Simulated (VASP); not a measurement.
# SrTiSi with PBEsol + D4: from relaxation to properties, part 2 of 5

Wanted: the relaxed cell of SrTiSi and its properties. The cell is invented: it takes the structure of a Materials Project entry for SrSiGe (space group 187 there), with some of its atoms replaced by other elements, volume scaled by an estimate. It may not be a known or stable phase.

VASP 6.6.1, plane waves and PAW; the level of theory is named at each step.

So far: The starting structure; Rough relaxation of the start cell.

## 2. Rough relaxation of the start cell (continued)

Level of this step: PBEsol with D4; plane waves and PAW (Sr_sv, Ti_sv, Si); invented cell (VASP).

Parts of OUTCAR (step 2):

```text
ion  position               nearest neighbor table
   1  0.667  0.333  0.000-   3 3.18   3 3.18   2 3.18   2 3.18   3 3.18   3 3.18   2 3.18   2 3.18
                             2 3.18   2 3.18   3 3.18   3 3.18
   2  0.000  0.000  0.500-   3 2.36   3 2.36   3 2.36   1 3.18   1 3.18   1 3.18   1 3.18   1 3.18
                             1 3.18
   3  0.333  0.667  0.500-   2 2.36   2 2.36   2 2.36   1 3.18   1 3.18   1 3.18   1 3.18   1 3.18
                             1 3.18

  LATTYP: Found a hexagonal cell.
 ALAT       =     4.0839530000
 C/A-ratio  =     1.0455242751

 Subroutine GETGRP returns: Found 12 space group operations
 (whereof 12 operations were pure point group operations)

The static configuration has the point symmetry D_3h.

 Found     15 irreducible k-points:

   k-points           NKPTS =     15   k-points in BZ     NKDIM =     15   number of bands    NBANDS=     19

   dimension x,y,z NGX =    20 NGY =   20 NGZ =   24
   dimension x,y,z NGXF=    40 NGYF=   40 NGZF=   48

   ENCUT  =  400.0 eV  29.40 Ry    5.42 a.u.   6.66  6.66  6.96*2*pi/ulx,y,z

   NELECT =      26.0000    total number of electrons

 k-points in reciprocal lattice and weights: Automatic mesh
   0.00000000  0.00000000  0.00000000       0.010
   0.20000000  0.00000000  0.00000000       0.060
   0.40000000  0.00000000  0.00000000       0.060
   0.20000000  0.20000000  0.00000000       0.060
   0.40000000  0.20000000  0.00000000       0.060
   0.00000000  0.00000000  0.25000000       0.020
   0.20000000  0.00000000  0.25000000       0.120
   0.40000000  0.00000000  0.25000000       0.120
   0.20000000  0.20000000  0.25000000       0.120
[...]
0.20000000  0.20000000  0.50000000       0.060
   0.40000000  0.20000000  0.50000000       0.060

 average (electrostatic) potential at core
       1 -35.7818       2 -76.1714       3 -83.4415

 E-fermi :   4.7674

 k-point     1 :       0.0000    0.0000    0.0000
  band No.  band energies     occupation
    ...
      8     -12.1104      2.00000
      9      -3.4909      2.00000
     10       2.8013      2.00000
     11       2.8013      2.00000
     12       3.3790      2.00000
     13       4.8796      0.19628
     14       5.2817     -0.00167
     15       5.2818     -0.00167
     16       6.7471     -0.00000
     17       6.9491     -0.00000
    ...

 k-point     2 :       0.2000    0.0000    0.0000
  band No.  band energies     occupation
    ...
      9      -3.1259      2.00000
     10       2.1202      2.00000
     11       3.0709      2.00000
     12       3.6590      2.00000
     13       4.2659      2.00224
     14       5.1216     -0.03113
     15       5.7164     -0.00000
     16       6.0356     -0.00000
     17       6.8448     -0.00000
     18       7.3789     -0.00000
    ...

 k-point     3 :       0.4000    0.0000    0.0000
  band No.  band energies     occupation
    ...
      9      -2.3946      2.00000
     10       1.2373      2.00000
     11       3.6439      2.00000
     12       3.6707      2.00000
     13       3.8761      2.00000
     14       4.8941      0.13088
     15       5.0030     -0.07020
     16       6.1925     -0.00000
     17       6.4358     -0.00000
     18       7.2808     -0.00000
    ...

  DFT-D4 for vdW energy calculation

  Edisp (eV):   -0.36003

  Total      -0.09719    -0.09719     0.00832     0.00000    -0.00000    -0.00000
  in kB      -2.12965    -2.12965     0.18236     0.00000    -0.00000    -0.00000
  external pressure =       -1.36 kB  Pullay stress =        0.00 kB

  energy-cutoff  :      400.00
  volume of cell :       73.12
      direct lattice vectors                 reciprocal lattice vectors
     4.384698170 -0.000000043 -0.000000000     0.228065871  0.131673927  0.000000000
    -2.192349659  3.797259968  0.000000000     0.000000003  0.263347786 -0.000000000
    -0.000000000  0.000000000  4.391737526     0.000000000 -0.000000000  0.227700311

 POSITION                                       TOTAL-FORCE (eV/Angst)
 -----------------------------------------------------------------------------------
      2.19235      1.26575      4.39174         0.000000     -0.000000     -0.000000
     -0.00000      0.00000      2.19587        -0.000000     -0.000000      0.000000
     -0.00000      2.53151      2.19587        -0.000000      0.000000      0.000000
 -----------------------------------------------------------------------------------
    total drift:                               -0.000013      0.000008      0.000000

  FREE ENERGIE OF THE ION-ELECTRON SYSTEM (eV)
  ---------------------------------------------------
  free  energy   TOTEN  =       -16.2506324134 eV

  energy  without entropy=      -16.2575544584  energy(sigma->0) =      -16.25293976

 reached required accuracy - stopping structural energy minimisation

 total charge
# of ion       s       p       d       tot
------------------------------------------
    1        2.030   5.729   0.258   8.016
    2        2.217   6.081   1.932  10.230
    3        0.784   0.937   0.000   1.721
--------------------------------------------------
tot          5.031  12.746   2.190  19.968

[... 3 further parts left out ...]
```

The k-mesh is coarse for a metal. This relaxation is a rough one on cheap settings, only to bring the start near its minimum. The PAW data sets were made with PBE, which is usual practice but a small mismatch for other functionals. After so large a change of volume the plane waves of the start cell no longer fit, so the final stress carries a basis-set error. Dispersion corrections of this kind ignore metallic screening and tend to overbind metals. The run keeps the 12 symmetry operations of its start, so it cannot find a distortion of lower symmetry.

Step by step:

```
step  energy less that of the first step (eV)  largest force (eV/Å)  pressure (GPa)  volume (Å³)
   1                                   0.0000                0.0000           15.60        61.67
   2                                  -0.3704                0.0000           -5.78        81.19
   3                                  -0.5469                0.0000           -0.14        73.12
```

```
conventional cell, symmetrised  before  after   change
                         a (Å)   4.084  4.385   +7.4 %
                         b (Å)   4.084  4.385   +7.4 %
                         c (Å)   4.270  4.392   +2.9 %
              volume (Å³/atom)   20.56  24.37  +18.6 %
```

Final coordinates:

```xyz
3
Lattice="4.3847 0.0000 0.0000 -2.1923 3.7973 0.0000 0.0000 0.0000 4.3917" Properties=species:S:1:pos:R:3 pbc="T T T"
Sr    2.1923    1.2658    0.0000
Ti    0.0000    0.0000    2.1959
Si    0.0000    2.5315    2.1959
```

This step gave:

```yaml
electrons: 26
bands: 19
irreducible_k_points: 15
symmetry_operations: 12
free_energy_toten: -16.25 eV
energy_at_zero_smearing: -16.25 eV
fermi_energy: 4.767 eV
pressure: -0.1359 GPa
metallic: yes
scf_cycles_over_all_ionic_steps: 144
```

It ends with forces that vanish by symmetry and a pressure of -0.14 GPa.

## 3. Relaxing cell and atoms (PBEsol + D4)

Properties are meant for the cell that this level of theory prefers, so cell and atoms are relaxed first (ISIF = 3) until forces and stress are small; EDIFFG sets the threshold.

File INCAR:

```
SYSTEM = SrTiSi
PREC = Accurate
ENCUT = 400
EDIFF = 1E-06
NELM = 100
ISMEAR = 1
SIGMA = 0.2
LREAL = .FALSE.
ALGO = Normal
GGA = PS
IVDW = 13
NBANDS = 19
LORBIT = 11
LWAVE = .FALSE.
LCHARG = .FALSE.
IBRION = 2
NSW = 60
ISIF = 3
EDIFFG = -0.01
```

File POSCAR:

```
SrTiSi
1.0
    4.3846981699     -0.0000000425      0.0000000000
   -2.1923496586      3.7972599683      0.0000000000
    0.0000000000      0.0000000000      4.3917375257
Sr Ti Si
1 1 1
Direct
    0.6666666700      0.3333333300      0.0000000000
    0.0000000000      0.0000000000      0.5000000000
    0.3333333300      0.6666666700      0.5000000000
```

File KPOINTS:

```
Automatic mesh
0
Gamma
7 7 6
0 0 0
```

Potentials, in the order of the species: Sr_sv, Ti_sv and Si (PBE family, release 64).

Command:

```console
> mpirun -np 1 vasp_std
```

The log of the run:

```text
[banner, memory and clock lines left out]
running    1 mpi-ranks, on    1 nodes
 distrk:  each k-point on    1 cores,    1 groups
 distr:  one band on    1 cores,    1 groups

 POSCAR found type information on POSCAR SrTiSi
 POSCAR found :  3 types and       3 ions
 [... a notice as in an earlier step ...]

 LDA part: xc-table for (Slater+PW92), standard interpolation
 POSCAR, INCAR and KPOINTS ok, starting setup
 FFT: planning ... GRIDC
 FFT: planning ... GRID_SOFT
 FFT: planning ... GRID
 WAVECAR not read
 entering main loop
       N       E                     dE             d eps       ncg     rms          rms(c)
DAV:   1     0.193903311057E+03    0.19390E+03   -0.11469E+04  1216   0.113E+03
DAV:   2     0.260719333366E+01   -0.19130E+03   -0.18780E+03  1251   0.339E+02
DAV:   3    -0.176732878543E+02   -0.20280E+02   -0.20057E+02  2224   0.876E+01
DAV:   4    -0.188234368587E+02   -0.11501E+01   -0.11476E+01  1516   0.192E+01
DAV:   5    -0.188929565214E+02   -0.69520E-01   -0.69500E-01  1938   0.395E+00    0.264E+01
DAV:   6    -0.177454267825E+02    0.11475E+01   -0.43967E+01  1521   0.357E+01    0.123E+01
DAV:   7    -0.164225940194E+02    0.13228E+01   -0.30986E+01  1598   0.312E+01    0.123E+01
DAV:   8    -0.159102403477E+02    0.51235E+00   -0.38632E+00  1592   0.119E+01    0.225E+00
DAV:   9    -0.159036696060E+02    0.65707E-02   -0.20114E-01  1722   0.253E+00    0.155E+00
DAV:  10    -0.158928810648E+02    0.10789E-01   -0.29538E-02  1895   0.916E-01    0.953E-01
DAV:  11    -0.158899230610E+02    0.29580E-02   -0.17486E-02  1879   0.765E-01    0.177E-01
DAV:  12    -0.158898482102E+02    0.74851E-04   -0.75121E-04  1758   0.150E-01    0.849E-02
DAV:  13    -0.158898434219E+02    0.47883E-05   -0.24737E-05  1791   0.289E-02    0.668E-02
DAV:  14    -0.158898413665E+02    0.20554E-05   -0.10550E-05  1785   0.187E-02    0.293E-02
DAV:  15    -0.158898397811E+02    0.15854E-05   -0.17057E-05  1636   0.271E-02    0.721E-03
DAV:  16    -0.158898391230E+02    0.65802E-06   -0.41676E-06  1340   0.138E-02
   1 F= -.16249874E+02 E0= -.16252324E+02  d E =-.162499E+02
 curvature:   0.00 expect dE= 0.000E+00 dE for cont linesearch  0.000E+00
 trial: gam= 0.00000 g(F)=  0.242E-43 g(S)=  0.107E-02 ort = 0.000E+00 (trialstep = 0.100E+01)
 search vector abs. value=  0.107E-02
 bond charge predicted
       N       E                     dE             d eps       ncg     rms          rms(c)
DAV:   1    -0.158976091889E+02   -0.77694E-02   -0.15446E-01  1292   0.389E+00    0.755E-01
DAV:   2    -0.158983773687E+02   -0.76818E-03   -0.90525E-02  1606   0.190E+00    0.790E-01
DAV:   3    -0.158919697428E+02    0.64076E-02   -0.36583E-02  1594   0.117E+00    0.147E-01
DAV:   4    -0.158916451564E+02    0.32459E-03   -0.13909E-03  1772   0.282E-01    0.501E-02
DAV:   5    -0.158916314470E+02    0.13709E-04   -0.22821E-04  2002   0.722E-02    0.465E-02
DAV:   6    -0.158916396260E+02   -0.81791E-05   -0.18131E-05  1791   0.237E-02    0.234E-02
DAV:   7    -0.158916413443E+02   -0.17183E-05   -0.20868E-05  1911   0.257E-02    0.436E-03
DAV:   8    -0.158916413992E+02   -0.54822E-07   -0.80915E-07   923   0.602E-03
   2 F= -.16250772E+02 E0= -.16253294E+02  d E =-.898358E-03
 trial-energy change:   -0.000898  1 .order   -0.000913   -0.001068   -0.000759
 step:   3.4618(harm=  3.4618)  dis= 0.00000  next Energy=   -16.251722 (dE=-0.185E-02)
 bond charge predicted
       N       E                     dE             d eps       ncg     rms          rms(c)
DAV:   1    -0.159310112957E+02   -0.39370E-01   -0.93036E-01  1277   0.950E+00    0.185E+00
DAV:   2    -0.159366345262E+02   -0.56232E-02   -0.56085E-01  1606   0.468E+00    0.199E+00
DAV:   3    -0.158966842739E+02    0.39950E-01   -0.21707E-01  1588   0.284E+00    0.346E-01
DAV:   4    -0.158948394317E+02    0.18448E-02   -0.77916E-03  1749   0.668E-01    0.120E-01
DAV:   5    -0.158947748072E+02    0.64624E-04   -0.12377E-03  1997   0.170E-01    0.111E-01
DAV:   6    -0.158948300060E+02   -0.55199E-04   -0.10746E-04  1833   0.572E-02    0.550E-02
DAV:   7    -0.158948484830E+02   -0.18477E-04   -0.12179E-04  1911   0.625E-02    0.101E-02
DAV:   8    -0.158948490306E+02   -0.54759E-06   -0.61838E-06  1522   0.148E-02
   3 F= -.16251797E+02 E0= -.16254412E+02  d E =-.192326E-02
 curvature:  -1.73 expect dE=-0.113E-04 dE for cont linesearch -0.900E-05
 trial: gam=-0.06369 g(F)=  0.333E-43 g(S)=  0.651E-05 ort = 0.745E-04 (trialstep = 0.149E+01)
 search vector abs. value=  0.135E-05
 reached required accuracy - stopping structural energy minimisation
```

Elapsed: 68 s, on 1 MPI rank of Intel Xeon Platinum 8375C at 2.90GHz (Ice Lake), shared host; peak memory 0.19 GiB.

From OUTCAR (step 3):

```text
  LATTYP: Found a hexagonal cell.
 ALAT       =     4.3846981699
 C/A-ratio  =     1.0016054368

The static configuration has the point symmetry D_3h.

 Found     32 irreducible k-points:

   k-points           NKPTS =     32   k-points in BZ     NKDIM =     32   number of bands    NBANDS=     19

   dimension x,y,z NGX =    30 NGY =   30 NGZ =   30
   dimension x,y,z NGXF=    60 NGYF=   60 NGZF=   60

   ENCUT  =  400.0 eV  29.40 Ry    5.42 a.u.   7.15  7.15  7.16*2*pi/ulx,y,z

   NELECT =      26.0000    total number of electrons

 E-fermi :   4.6795

 k-point     1 :       0.0000    0.0000    0.0000
  band No.  band energies     occupation
    ...
      9      -3.5488      2.00000
     10       2.7465      2.00000
     11       2.7465      2.00000
     12       3.3012      2.00000
     13       4.7064      0.77480
     14       5.1945     -0.00165
     15       5.1945     -0.00165
     16       6.7366     -0.00000
     17       6.9337     -0.00000
     18       6.9337     -0.00000
    ...

 k-point     2 :       0.1429   -0.0000    0.0000
  band No.  band energies     occupation
    ...
      9      -3.3550      2.00000
     10       2.3533      2.00000
     11       2.8879      2.00000
     12       3.4659      2.00000
     13       4.3478      2.04074
     14       5.1045     -0.01047
     15       5.4375     -0.00000
     16       6.3451     -0.00000
     17       6.9012     -0.00000
     18       7.1094     -0.00000
    ...

  DFT-D4 for vdW energy calculation

  Edisp (eV):   -0.35695

  Total       0.00272     0.00272     0.01974    -0.00000    -0.00000    -0.00000
  in kB       0.05914     0.05914     0.42904    -0.00000    -0.00000    -0.00000
  external pressure =        0.18 kB  Pullay stress =        0.00 kB

  energy-cutoff  :      400.00
  volume of cell :       73.73
      direct lattice vectors                 reciprocal lattice vectors
     4.372734398 -0.000000040  0.000000000     0.228689857  0.132034186 -0.000000000
    -2.186367769  3.786899037  0.000000000     0.000000002  0.264068304 -0.000000000
     0.000000000  0.000000000  4.452407915    -0.000000000 -0.000000000  0.224597570

 POSITION                                       TOTAL-FORCE (eV/Angst)
 -----------------------------------------------------------------------------------
      2.18637      1.26230      4.45241         0.000000      0.000000     -0.000000
      0.00000      0.00000      2.22620        -0.000000     -0.000000      0.000000
     -0.00000      2.52460      2.22620        -0.000000     -0.000000      0.000000
 -----------------------------------------------------------------------------------
    total drift:                               -0.000015      0.000009     -0.000000

  FREE ENERGIE OF THE ION-ELECTRON SYSTEM (eV)
  ---------------------------------------------------
  free  energy   TOTEN  =       -16.2517969958 eV

  energy  without entropy=      -16.2596405393  energy(sigma->0) =      -16.25441151

 total charge
# of ion       s       p       d       tot
------------------------------------------
    1        2.031   5.730   0.249   8.010
    2        2.222   6.084   1.924  10.230
    3        0.785   0.937   0.000   1.723
--------------------------------------------------
tot          5.038  12.752   2.173  19.963

[... 2 parts as in an earlier step ...]

[... 7 further parts left out ...]
```

CONTCAR:

```
SrTiSi
   1.00000000000000
     4.3727343975524970   -0.0000000404607145    0.0000000000000000
    -2.1863677691953818    3.7868990369608047    0.0000000000000000
     0.0000000000000000    0.0000000000000000    4.4524079147140370
  Sr              Ti              Si
     1     1     1
Direct
     0.6666666699999979    0.3333333300000021    1.0000000000000000
     0.0000000000000000    0.0000000000000000    0.5000000000000000
     0.3333333300000021    0.6666666699999979    0.5000000000000000
```

The steps of the relaxation:

```
step  energy less that of the first step (eV)  largest force (eV/Å)  pressure (GPa)  volume (Å³)
   1                                   0.0000                0.0000            0.11        73.12
   2                                  -0.0009                0.0000            0.07        73.30
   3                                  -0.0019                0.0000            0.02        73.73
```

```
conventional cell, symmetrised  before  after  change
                         a (Å)   4.385  4.373  -0.3 %
                         b (Å)   4.385  4.373  -0.3 %
                         c (Å)   4.392  4.452  +1.4 %
              volume (Å³/atom)   24.37  24.58  +0.8 %
```

Final coordinates:

```xyz
3
Lattice="4.3727 0.0000 0.0000 -2.1864 3.7869 0.0000 0.0000 0.0000 4.4524" Properties=species:S:1:pos:R:3 pbc="T T T"
Sr    2.1864    1.2623    0.0000
Ti    0.0000    0.0000    2.2262
Si    0.0000    2.5246    2.2262
```

This step gave:

```
irreducible k-points            : 32
Fermi energy                    : 4.679 eV
pressure                        : 0.01824 GPa
SCF cycles over all ionic steps : 32
```

It ends with forces that vanish by symmetry and a pressure of 0.02 GPa.

(Continued in part 3 of 5.)

[Lines on the potential files, build, host, timing and source positions are cut from VASP's logs without a mark.]

[Logs are printed without paths, hosts, clocks, repeated set-up lines and the standing remarks that a program may print on its own settings, such as how far it seeks lower states.]

[Hosts, paths, dates, database ids (printed as entryN), source tags and the programs' standing remarks are cut or masked in the printed files.]

[A measured line is paired with the nearest computed mode of its activity, which favours agreement.]

[In band tables of VASP the shares of atoms and orbitals are scaled to a sum of 1 inside the atoms' spheres.]
